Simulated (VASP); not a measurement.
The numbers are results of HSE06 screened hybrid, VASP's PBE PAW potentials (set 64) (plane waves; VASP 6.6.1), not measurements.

A VASP calculation is set up with these files.

**POSCAR**
```
Si65
1
   10.9370747004     0.0000000000     0.0000000000
    0.0000000000    10.9370747004     0.0000000000
    0.0000000000     0.0000000000    10.9370747004
Si
65
Direct
  0.5016095769   0.9993061990   0.0003045431
  0.6267553128   0.1196635916   0.1283479041
  0.7492858656   0.2484899594   0.0039813886
  0.8766872527   0.3732881600   0.1301698416
  0.7547450568   0.9973049670   0.2495144491
  0.8711512576   0.1215668710   0.3781853827
  0.9997340450   0.9986440121   0.0001130976
  0.1233858798   0.1228344781   0.1275691546
  0.2498761832   0.2440297155   0.9982890432
  0.3814912124   0.3676065589   0.1164358353
  0.5016012060   0.5005479304   0.9973521852
  0.6211997990   0.6219539130   0.1304114918
  0.7477540940   0.7453931999   0.0032763503
  0.8766087968   0.8709360173   0.1254021070
  0.2490924070   0.9982331198   0.2513907382
  0.3752308385   0.1230582348   0.3750984144
  0.5002201170   0.2482613548   0.2530948913
  0.6193933796   0.3798725090   0.3768663385
  0.7488116302   0.4984707787   0.2523670291
  0.8727144340   0.6243211541   0.3770868551
  0.5005816944   0.9995245071   0.5008269557
  0.6255776554   0.1239314384   0.6271809551
  0.7469894552   0.2498454831   0.4998971020
  0.8782578877   0.3704563759   0.6244986850
  0.7509954804   0.9991773847   0.7525485766
  0.8744269491   0.1253692051   0.8766574710
  0.9976243458   0.4968234678   0.0001473077
  0.1161410545   0.6312699832   0.1177870382
  0.2526323374   0.7515049116   0.0005078172
  0.3766206777   0.8768628299   0.1275367316
  0.9975020661   0.2443047570   0.2550165933
  0.1208921623   0.3714232250   0.3741533642
  0.1890068780   0.4503132905   0.1892008651
  0.3908419408   0.6471411515   0.3945477275
  0.5055403345   0.7573285519   0.2536036858
  0.6309136864   0.8791200931   0.3766785532
  0.0003480162   0.0025548099   0.5025153687
  0.1288671355   0.1258266164   0.6254701910
  0.2553265389   0.2557774437   0.4970665831
  0.3787568033   0.3786775256   0.6263997387
  0.5083007302   0.5083471688   0.5117017271
  0.6360605497   0.6256386875   0.6354959488
  0.7537350787   0.7530981486   0.5044657132
  0.8804065765   0.8761388794   0.6294119010
  0.2510184159   0.9973663327   0.7496406861
  0.3767023969   0.1203375042   0.8720451303
  0.5000615962   0.2489260246   0.7504681240
  0.6263152971   0.3732864773   0.8750350804
  0.7565177053   0.4951136456   0.7533877645
  0.8739836343   0.6217052485   0.8774504424
  0.9990454541   0.7486042355   0.2540644812
  0.1230818951   0.8769727071   0.3767572341
  0.9993521611   0.4997930747   0.4991163313
  0.1242101875   0.6214719921   0.6274526037
  0.2453824040   0.7558206306   0.5076496046
  0.3778437580   0.8742412946   0.6289806440
  0.0020121651   0.2469032258   0.7513984775
  0.1247389906   0.3728107755   0.8770434394
  0.2496111624   0.4968772857   0.7519844954
  0.3753608265   0.6236532383   0.8743457559
  0.5034516558   0.7486727364   0.7537818722
  0.6267820077   0.8738683691   0.8784700179
  0.0006463051   0.7461812809   0.7535666272
  0.1261738503   0.8744676327   0.8752046134
  0.3668747510   0.4534546284   0.3221169328
```

KPOINTS:
```
Automatic mesh
0
Gamma
1 1 1
0 0 0
```

**INCAR**
```
SYSTEM  =  Si65
PREC  =  Normal; ENCUT  =  400; LREAL  =  Auto
LASPH  =  .True.; ISYM  =  0; NELECT  =  262.0
EDIFF  =  1E-5; NELM  =  50; NELMIN  =  4
ALGO  =  Normal
ISMEAR  =  0; SIGMA  =  0.05
GGA  =  PE; LHFCALC  =  .True.; AEXX  =  0.25
HFSCREEN  =  0.2; PRECFOCK  =  Fast
ISIF  =  0
LWAVE  =  .False.; LCHARG  =  .False.
```

POTCAR, in this order: Si (PBE.64 set). Program: vasp_gam. Read from the step before: WAVECAR.

The resulting files:

**OUTCAR**
```
 ion  position               nearest neighbor table
   1  0.502  0.999  0.000-  62 2.35   2 2.36  46 2.36  30 2.37
   2  0.627  0.120  0.128-   5 2.35   1 2.36   3 2.37  17 2.40
   3  0.749  0.248  0.004-  26 2.37   2 2.37  48 2.38   4 2.39
   4  0.877  0.373  0.130-  27 2.37  31 2.37  19 2.37   3 2.39
   5  0.755  0.997  0.250-  36 2.33   6 2.33   2 2.35  14 2.35
   6  0.871  0.122  0.378-   5 2.33  31 2.35  37 2.35  23 2.36
   7  1.000  0.999  0.000-   8 2.37  26 2.37  64 2.37  14 2.38
   8  0.123  0.123  0.128-  15 2.36  31 2.37   7 2.37   9 2.38
   9  0.250  0.244  0.998-  10 2.36  58 2.37  46 2.38   8 2.38  33 3.15
  10  0.381  0.368  0.116-  11 2.35   9 2.36  17 2.37  33 2.43  65 2.44
  11  0.502  0.501  0.997-  60 2.35  10 2.35  48 2.36  12 2.36
  12  0.621  0.622  0.130-  19 2.36  11 2.36  35 2.37  13 2.38
  13  0.748  0.745  0.003-  62 2.36  50 2.37  14 2.38  12 2.38
  14  0.877  0.871  0.125-   5 2.35  51 2.36   7 2.38  13 2.38
  15  0.249  0.998  0.251-  52 2.35  30 2.35   8 2.36  16 2.37
  16  0.375  0.123  0.375-  17 2.35  21 2.37  15 2.37  39 2.37
  17  0.500  0.248  0.253-  16 2.35  18 2.37  10 2.37   2 2.40  65 2.78
  18  0.619  0.380  0.377-  19 2.35  17 2.37  41 2.37  23 2.40  65 2.94
  19  0.749  0.498  0.252-  18 2.35  12 2.36  20 2.36   4 2.37
  20  0.873  0.624  0.377-  53 2.36  51 2.36  19 2.36  43 2.37
  21  0.501  1.000  0.501-  16 2.37  36 2.37  22 2.37  56 2.38
  22  0.626  0.124  0.627-  47 2.36  23 2.37  25 2.37  21 2.37
  23  0.747  0.250  0.500-   6 2.36  22 2.37  24 2.38  18 2.40
  24  0.878  0.370  0.624-  57 2.36  49 2.37  53 2.37  23 2.38
...
```

OSZICAR:
```
       N       E                     dE             d eps       ncg     rms          rms(c)
DAV:   1    -0.387616320684E+03   -0.38762E+03   -0.12739E+01   330   0.803E+00    0.196E+01
DAV:   2    -0.387716196239E+03   -0.99876E-01   -0.32624E-01   381   0.122E+00    0.128E+01
DAV:   3    -0.387703179594E+03    0.13017E-01   -0.18133E-02   378   0.259E-01    0.757E+00
DAV:   4    -0.387697132557E+03    0.60470E-02   -0.33593E-03   372   0.115E-01    0.437E+00
DAV:   5    -0.387694901371E+03    0.22312E-02   -0.65074E-04   351   0.531E-02    0.251E+00
DAV:   6    -0.387694130635E+03    0.77074E-03   -0.27694E-04   360   0.336E-02    0.143E+00
DAV:   7    -0.387693882154E+03    0.24848E-03   -0.96903E-05   351   0.194E-02    0.814E-01
DAV:   8    -0.387693803851E+03    0.78303E-04   -0.28698E-05   234   0.112E-02    0.470E-01
DAV:   9    -0.387693782184E+03    0.21667E-04   -0.15258E-05   207   0.826E-03    0.264E-01
DAV:  10    -0.387693778119E+03    0.40653E-05   -0.52358E-06   189   0.497E-03
   1 F= -.38769378E+03 E0= -.38769378E+03  d E =-.253691E-13
```

File OUTCAR:
```
------------------------ aborting loop because EDIFF is reached ----------------------------------------
  volume of cell :     1308.29
      direct lattice vectors                 reciprocal lattice vectors
    10.937074700  0.000000000  0.000000000     0.091432127  0.000000000  0.000000000
     0.000000000 10.937074700  0.000000000     0.000000000  0.091432127  0.000000000
     0.000000000  0.000000000 10.937074700     0.000000000  0.000000000  0.091432127
 POSITION                                       TOTAL-FORCE (eV/Angst)
 -----------------------------------------------------------------------------------
      5.48614     10.92949      0.00333        -0.016173      0.016760      0.025485
      6.85487      1.30877      1.40375        -0.030658      0.080366     -0.060030
      8.19500      2.71775      0.04354         0.045612      0.047197      0.022585
      9.58839      4.08268      1.42368        -0.003019      0.017094     -0.108795
      8.25470     10.90760      2.72896        -0.070654     -0.027211      0.040077
      9.52785      1.32959      4.13624         0.090139     -0.047311     -0.071717
     10.93417     10.92224      0.00124         0.072497     -0.079764      0.110814
      1.34948      1.34345      1.39523        -0.012075     -0.009914     -0.048277
      2.73291      2.66897     10.91836         0.039473      0.077708      0.063516
      4.17240      4.02054      1.27347         0.017341      0.004669      0.112915
      5.48605      5.47453     10.90812        -0.012904     -0.034017      0.106619
      6.79411      6.80236      1.42632         0.014475      0.024293     -0.062962
      8.17824      8.15242      0.03583         0.094376      0.095497      0.019093
      9.58754      9.52549      1.37153        -0.016246      0.095137      0.010324
      2.72434     10.91775      2.74948         0.035885      0.040145     -0.006944
      4.10393      1.34590      4.10248        -0.006541      0.028542      0.041899
      5.47094      2.71525      2.76812         0.063613     -0.001164     -0.084551
      6.77435      4.15469      4.12182        -0.023352     -0.057191      0.048668
      8.18981      5.45181      2.76016        -0.018426     -0.015740      0.003724
      9.54494      6.82825      4.12423         0.082600      0.008308     -0.035355
      5.47490     10.93187      5.47758        -0.000481     -0.026770      0.055535
      6.84199      1.35545      6.85952        -0.064175     -0.020359     -0.033220
      8.16988      2.73258      5.46741         0.112060      0.034967      0.039232
      9.60557      4.05171      6.83019        -0.000646      0.081213      0.018724
      8.21369     10.92808      8.23068        -0.027379     -0.040567     -0.030361
      9.56367      1.37117      9.58807         0.032338     -0.044848      0.051010
     10.91109      5.43380      0.00161         0.087901      0.068732      0.060244
      1.27024      6.90425      1.28825         0.140503      0.051834      0.066255
      2.76306      8.21927      0.00555        -0.035802      0.019579      0.018167
      4.11913      9.59031      1.39488         0.014207     -0.021248     -0.080638
     10.90975      2.67198      2.78914        -0.013910     -0.002509     -0.036060
      1.32221      4.06228      4.09214        -0.006745     -0.019277     -0.019437
      2.06718      4.92511      2.06930        -0.029438     -0.026018      0.091421
      4.27467      7.07783      4.31520        -0.081738     -0.376544     -0.161858
      5.52913      8.28296      2.77368        -0.042275     -0.066296      0.013642
      6.90035      9.61500      4.11976        -0.108934     -0.073602      0.043512
      0.00381      0.02794      5.49605         0.032015     -0.025552      0.062249
      1.40943      1.37618      6.84081         0.009899     -0.009308     -0.046139
      2.79253      2.79746      5.43645         0.029914     -0.035034      0.104289
      4.14249      4.14162      6.85098        -0.008247     -0.014348     -0.042917
      5.55932      5.55983      5.59652         0.022392     -0.082040     -0.011369
      6.95664      6.84266      6.95047        -0.064841      0.022213     -0.085912
      8.24366      8.23669      5.51738        -0.010168     -0.034973      0.038480
      9.62907      9.58240      6.88392        -0.116754     -0.000329     -0.073136
      2.74541     10.90827      8.19888         0.069837      0.037678     -0.035517
      4.12002      1.31614      9.53762        -0.086455     -0.035716      0.060228
      5.46921      2.72252      8.20793         0.006974     -0.022468      0.086274
      6.85006      4.08266      9.57032         0.019184     -0.012663      0.067248
      8.27409      5.41509      8.23986        -0.062924      0.064983     -0.084653
      9.55882      6.79964      9.59674        -0.028523     -0.073330     -0.057313
     10.92663      8.18754      2.77872         0.022143      0.127290     -0.114060
      1.34616      9.59152      4.12062        -0.011963     -0.024674      0.075545
     10.92999      5.46627      5.45887         0.069985     -0.062449      0.129752
      1.35850      6.79709      6.86250        -0.023962      0.041962     -0.012437
      2.68377      8.26647      5.55220         0.169248     -0.100039     -0.057139
      4.13251      9.56164      6.87921        -0.022203      0.067288     -0.101068
      0.02201      2.70040      8.21810         0.034148      0.043369     -0.088699
      1.36428      4.07746      9.59229        -0.042680      0.036483      0.019240
      2.73002      5.43438      8.22451         0.029701      0.042667     -0.049929
      4.10535      6.82094      9.56278        -0.056165      0.021648      0.065836
      5.50629      8.18829      8.24417        -0.006353      0.037227     -0.051122
      6.85516      9.55756      9.60789        -0.053771      0.044786     -0.013922
      0.00707      8.16104      8.24181         0.001014      0.089190      0.018643
      1.37997      9.56412      9.57218         0.050649      0.023141      0.019627
      4.01254      4.95947      3.52302        -0.293545      0.031307     -0.045334
 -----------------------------------------------------------------------------------
    total drift:                               -0.024710      0.024198      0.029586
  FREE ENERGIE OF THE ION-ELECTRON SYSTEM (eV)
  ---------------------------------------------------
  free  energy   TOTEN  =      -387.6937781187 eV

  energy  without entropy=     -387.6937781187  energy(sigma->0) =     -387.69377812

  exchange ACFDT corr.  =         0.00000000  see jH, gK, PRB 81, 115126
```
(Selected blocks of OUTCAR.)

This is a single-point run: its electronic loop converged, but the ions were held fixed, and forces of up to 0.42 eV/Å remain at this level. The cell is charged, with a uniform compensating background. The supercell is sampled at Γ alone, which is coarse: total energies, pressure and levels can be off, energies of defects by several tenths of an eV.

The cell is a supercell with a defect, built from Si (diamond): Si_i, charge -2. The cell's shape comes from a PBE relaxation. The run is not spin-polarised, so no state with unpaired spins was tried.
